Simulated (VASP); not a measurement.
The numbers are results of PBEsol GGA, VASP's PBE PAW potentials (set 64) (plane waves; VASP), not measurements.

The input files of a VASP run:

### INCAR
```
SYSTEM = CsSnI3
LREAL = F   ! projection in real space or not
EDIFF = 1E-6   ! SCF stop (eV)
LASPH = T
IBRION = 2
ISIF = 3
NELM = 100
LCHARG = F
EDIFFG = -0.02
ISMEAR = 0   ! Gaussian
LWAVE = F
ALGO = Normal   ! blocked Davidson
ENCUT = 520   ! plane-wave cut-off (eV)
SIGMA = 0.05   ! width (eV)
GGA = PS
LMAXMIX = 4   ! l cut-off of mixed one-centre charges
NSW = 60
PREC = Accurate
```

### POSCAR
```
CsSnI3
1
    6.0888277484     0.0000000000    -0.0000000000
    0.0000000000     6.0888277484     0.0000000000
   -0.0000000000     0.0000000000     6.0888277484
Cs Sn I
1 1 3
Direct
  0.0000000000   0.0000000000   0.0000000000
  0.5000000000   0.5000000000   0.5000000000
  0.5000000000   0.0000000000   0.5000000000
  0.0000000000   0.5000000000   0.5000000000
  0.5000000000   0.5000000000   0.0000000000
```

### KPOINTS
```
K-points
0
gamma
4 4 4
```

POTCAR, in this order: Cs_sv Sn_d I (PBE.64 set). Program: vasp_std.

Output of the run:

**OUTCAR**
```
 ion  position               nearest neighbor table
   1  0.000  0.000  0.000-
   2  0.500  0.500  0.500-   3 3.04   4 3.04   5 3.04   5 3.04   3 3.04   4 3.04
   3  0.500  0.000  0.500-   2 3.04   2 3.04
   4  0.000  0.500  0.500-   2 3.04   2 3.04
   5  0.500  0.500  0.000-   2 3.04   2 3.04
  LATTYP: Found a simple cubic cell.
 ALAT       =     6.0888277484
 Subroutine PRICEL returns:
 Original cell was already a primitive cell.
 Subroutine GETGRP returns: Found 48 space group operations
The static configuration has the point symmetry O_h .
The dynamic configuration has the point symmetry O_h .
 Subroutine INISYM returns: Found 48 space group operations
 Subroutine IBZKPT returns following result:
 Found     10 irreducible k-points:

 Following reciprocal coordinates:
            Coordinates               Weight
  0.000000  0.000000  0.000000      1.000000
  0.250000  0.000000  0.000000      6.000000
  0.500000  0.000000  0.000000      3.000000
  0.250000  0.250000  0.000000     12.000000
  0.500000  0.250000  0.000000     12.000000
  0.500000  0.500000  0.000000      3.000000
  0.250000  0.250000  0.250000      8.000000
  0.500000  0.250000  0.250000     12.000000
  0.500000  0.500000  0.250000      6.000000
  0.500000  0.500000  0.500000      1.000000
   k-points           NKPTS =     10   k-points in BZ     NKDIM =     10   number of bands    NBANDS=     26
   number of dos      NEDOS =    301   number of ions     NIONS =      5
   total plane-waves  NPLWV = 110592
   dimension x,y,z NGX =    48 NGY =   48 NGZ =   48
   dimension x,y,z NGXF=    96 NGYF=   96 NGZF=   96
   ions per type =               1   1   3
   PREC   = accura    normal or accurate (medium, high low for compatibility)
   ISTART =      0    job   : 0-new  1-cont  2-samecut
   ICHARG =      2    charge: 1-file 2-atom 10-const
   ISPIN  =      1    spin polarized calculation?
   LNONCOLLINEAR =      F non collinear calculations
   LSORBIT =      F    spin-orbit coupling
   INIWAV =      1    electr: 0-lowe 1-rand  2-diag
   ENCUT  =  520.0 eV  38.22 Ry    6.18 a.u.  11.32 11.32 11.32*2*pi/ulx,y,z
   NELM   =    100;   NELMIN=  2; NELMDL= -5     # of ELM steps
   EDIFF  = 0.1E-05   stopping-criterion for ELM
   LREAL  =      F    real-space projection
   NLSPLINE    = F    spline interpolate recip. space projectors
   LMAXMIX     =    4 max onsite mixed and CHGCAR
   VOSKOWN=      0    Vosko Wilk Nusair interpolation
   EDIFFG = -.2E-01   stopping-criterion for IOM
   NSW    =     60    number of steps for IOM
   NBLOCK =      1;   KBLOCK =     60    inner block; outer block
   IBRION =      2    ionic relax: 0-MD 1-quasi-New 2-CG
   NFREE  =      1    steps in history (QN), initial steepest desc. (CG)
   ISIF   =      3    stress and relaxation
   ISYM   =      2    0-nonsym 1-usesym 2-fastsym
   TEIN   =    0.0    initial temperature
   TEBEG  =    0.0;   TEEND  =   0.0 temperature during run
   SMASS  =  -3.00    Nose mass-parameter (am)
   PSTRESS=    0.0 pullay stress
   NELECT =      44.0000    total number of electrons
   EFERMI =   0.00;   METHOD = LEGACY
   ISMEAR =     0;   SIGMA  =   0.05  broadening in eV -4-tet -1-fermi 0-gaus
   IALGO  =     38    algorithm
   LDIAG  =      T    sub-space diagonalisation (order eigenvalues)
   IMIX   =      4    mixing-type and parameters
     AMIX     =   0.40;   BMIX     =  1.00
     AMIX_MAG =   1.60;   BMIX_MAG =  1.00
     AMIN     =   0.10
   GGA     = PS    functional components
   VOSKOWN =     0    Vosko Wilk Nusair interpolation
   LHFCALC =     F    Hartree Fock is set to
   LHFONE  =     F    Hartree Fock one center treatment
   AEXX    =    0.0000 exact exchange contribution
   IVDW    =     0    specifies the selected vdW correction
...
```

**OSZICAR**
```
       N       E                     dE             d eps       ncg     rms          rms(c)
DAV:   1     0.367525731381E+03    0.36753E+03   -0.18421E+04   520   0.156E+03
DAV:   2     0.320907557175E+02   -0.33543E+03   -0.32794E+03   632   0.322E+02
DAV:   3    -0.132608603834E+02   -0.45352E+02   -0.45123E+02   634   0.128E+02
DAV:   4    -0.151385774593E+02   -0.18777E+01   -0.18721E+01   638   0.308E+01
DAV:   5    -0.151972465367E+02   -0.58669E-01   -0.58645E-01   814   0.520E+00    0.482E+00
DAV:   6    -0.150065620105E+02    0.19068E+00   -0.35508E-01   690   0.366E+00    0.318E+00
DAV:   7    -0.149904223605E+02    0.16140E-01   -0.26173E-01   690   0.241E+00    0.861E-01
DAV:   8    -0.149902703042E+02    0.15206E-03   -0.40821E-02   624   0.143E+00    0.273E-01
DAV:   9    -0.149903648882E+02   -0.94584E-04   -0.25630E-03   662   0.404E-01    0.809E-02
DAV:  10    -0.149905648080E+02   -0.19992E-03   -0.46803E-04   704   0.111E-01    0.344E-02
DAV:  11    -0.149905949422E+02   -0.30134E-04   -0.26759E-04   660   0.119E-01    0.377E-02
DAV:  12    -0.149905919050E+02    0.30372E-05   -0.27217E-05   616   0.269E-02    0.238E-02
DAV:  13    -0.149905916078E+02    0.29720E-06   -0.15705E-06   520   0.796E-03
   1 F= -.14990592E+02 E0= -.14989901E+02  d E =-.149906E+02
       N       E                     dE             d eps       ncg     rms          rms(c)
DAV:   1    -0.151632710182E+02   -0.17268E+00   -0.34466E+00   640   0.171E+01    0.212E+00
DAV:   2    -0.150369966399E+02    0.12627E+00   -0.21642E-01   638   0.423E+00    0.914E-01
DAV:   3    -0.150044909207E+02    0.32506E-01   -0.98994E-02   692   0.254E+00    0.340E-01
DAV:   4    -0.150036379826E+02    0.85294E-03   -0.23877E-03   568   0.326E-01    0.318E-01
DAV:   5    -0.150031375953E+02    0.50039E-03   -0.11043E-03   730   0.262E-01    0.856E-02
DAV:   6    -0.150030981675E+02    0.39428E-04   -0.26265E-04   636   0.152E-01    0.183E-02
DAV:   7    -0.150030982709E+02   -0.10332E-06   -0.10796E-05   608   0.188E-02    0.114E-02
DAV:   8    -0.150030997233E+02   -0.14524E-05   -0.24416E-06   446   0.928E-03    0.657E-03
DAV:   9    -0.150030996223E+02    0.10097E-06   -0.36848E-07   328   0.379E-03
   2 F= -.15003100E+02 E0= -.15002786E+02  d E =-.125080E-01
       N       E                     dE             d eps       ncg     rms          rms(c)
DAV:   1    -0.150395598914E+02   -0.36460E-01   -0.75432E-01   622   0.784E+00    0.987E-01
DAV:   2    -0.150119847438E+02    0.27575E-01   -0.47463E-02   630   0.208E+00    0.434E-01
DAV:   3    -0.150048857040E+02    0.70990E-02   -0.21845E-02   684   0.117E+00    0.159E-01
DAV:   4    -0.150046930705E+02    0.19263E-03   -0.51146E-04   544   0.150E-01    0.143E-01
DAV:   5    -0.150045778132E+02    0.11526E-03   -0.23700E-04   720   0.120E-01    0.380E-02
DAV:   6    -0.150045694733E+02    0.83399E-05   -0.52010E-05   604   0.680E-02    0.790E-03
DAV:   7    -0.150045694071E+02    0.66218E-07   -0.21250E-06   360   0.869E-03
   3 F= -.15004569E+02 E0= -.15004471E+02  d E =-.139778E-01
```

File OUTCAR:
```
------------------------ aborting loop because EDIFF is reached ----------------------------------------
  FORCE on cell =-STRESS in cart. coord.  units (eV):
  Direction    XX          YY          ZZ          XY          YZ          ZX
  --------------------------------------------------------------------------------------
  Total        0.0072492      0.0072492      0.0072492      0.0000000     -0.0000000     -0.0000000
  in kB        0.0497410      0.0497410      0.0497410      0.0000000     -0.0000000     -0.0000000
  external PRESSURE =       0.0497410 kB  Pullay stress =       0.0000000 kB
  volume of cell :      233.50
      direct lattice vectors                 reciprocal lattice vectors
     6.157850626 -0.000000000  0.000000000     0.162394326  0.000000000  0.000000000
    -0.000000000  6.157850626 -0.000000000     0.000000000  0.162394326  0.000000000
    -0.000000000 -0.000000000  6.157850626    -0.000000000  0.000000000  0.162394326
 POSITION                                       TOTAL-FORCE (eV/Angst)
 -----------------------------------------------------------------------------------
      0.00000      0.00000      0.00000         0.000000      0.000000      0.000000
      3.07893      3.07893      3.07893        -0.000000     -0.000000      0.000000
      3.07893     -0.00000      3.07893         0.000000      0.000000      0.000000
     -0.00000      3.07893      3.07893         0.000000      0.000000      0.000000
      3.07893      3.07893     -0.00000         0.000000      0.000000      0.000000
 -----------------------------------------------------------------------------------
    total drift:                                0.000000     -0.000000     -0.000000
  FREE ENERGIE OF THE ION-ELECTRON SYSTEM (eV)
  ---------------------------------------------------
  free  energy   TOTEN  =       -15.0045694071 eV

  energy  without entropy=      -15.0043728784  energy(sigma->0) =      -15.00447114

 reached required accuracy - stopping structural energy minimisation
```
(Selected blocks of OUTCAR.)

CONTCAR:
```
CsSnI3
   1.00000000000000
     6.1578506260753132   -0.0000000000000000    0.0000000000000000
    -0.0000000000000000    6.1578506260753132   -0.0000000000000000
    -0.0000000000000000   -0.0000000000000000    6.1578506260753132
  Cs              Sn              I
     1     1     3
Direct
     0.0000000000000000    0.0000000000000000    0.0000000000000000
     0.5000000000000000    0.5000000000000000    0.5000000000000000
     0.5000000000000000    0.0000000000000000    0.5000000000000000
     0.0000000000000000    0.5000000000000000    0.5000000000000000
     0.5000000000000000    0.5000000000000000    0.0000000000000000
```

**OUTCAR**
```
 val. band max:        3.0699203708   @ k =   0.5000   0.5000   0.5000

 cond. band min:       3.2123049668   @ k =   0.5000   0.5000   0.5000


 Fermi energy:         3.1329724867

 k-point     1 :       0.0000    0.0000    0.0000
  band No.  band energies     occupation
      1     -19.3039      2.00000
      2     -19.0464      2.00000
      3     -19.0464      2.00000
      4     -19.0218      2.00000
      5     -19.0218      2.00000
      6     -19.0218      2.00000
      7     -10.4438      2.00000
      8      -9.6641      2.00000
      9      -9.6641      2.00000
     10      -6.0817      2.00000
     11      -6.0817      2.00000
     12      -6.0817      2.00000
     13      -3.2933      2.00000
     14      -1.8978      2.00000
     15      -1.8978      2.00000
     16      -1.8978      2.00000
     17       0.5780      2.00000
     18       0.5780      2.00000
     19       0.5780      2.00000
     20       0.7529      2.00000
     21       0.7529      2.00000
     22       0.7529      2.00000
     23       5.0143      0.00000
     24       5.9369      0.00000
     25       5.9369      0.00000
     26       6.2602      0.00000

 k-point     2 :       0.2500    0.0000    0.0000
  band No.  band energies     occupation
      1     -19.3037      2.00000
      2     -19.0464      2.00000
      3     -19.0455      2.00000
      4     -19.0219      2.00000
      5     -19.0219      2.00000
      6     -19.0218      2.00000
      7     -10.3616      2.00000
      8      -9.7658      2.00000
      9      -9.6624      2.00000
     10      -6.0775      2.00000
     11      -6.0775      2.00000
     12      -6.0701      2.00000
     13      -3.8992      2.00000
     14      -1.8420      2.00000
     15      -1.8420      2.00000
     16      -0.8286      2.00000
     17       0.4609      2.00000
     18       0.4609      2.00000
     19       0.4841      2.00000
     20       0.6700      2.00000
     21       0.6700      2.00000
     22       0.7551      2.00000
...
```

Energy and stress use the plane-wave basis of the starting cell. Unless said otherwise, spin-orbit coupling is left out, though it shifts the bands of the heavy elements here.

The compound is CsSnI3 in the cubic perovskite structure, the ideal cubic form; the compound distorts at low or room temperature. This run relaxes it. Symmetry was kept, so distortions that lower it aren't found. The starting cell is too small for this functional (its pressure is about 0.57 GPa), so the run expands it.
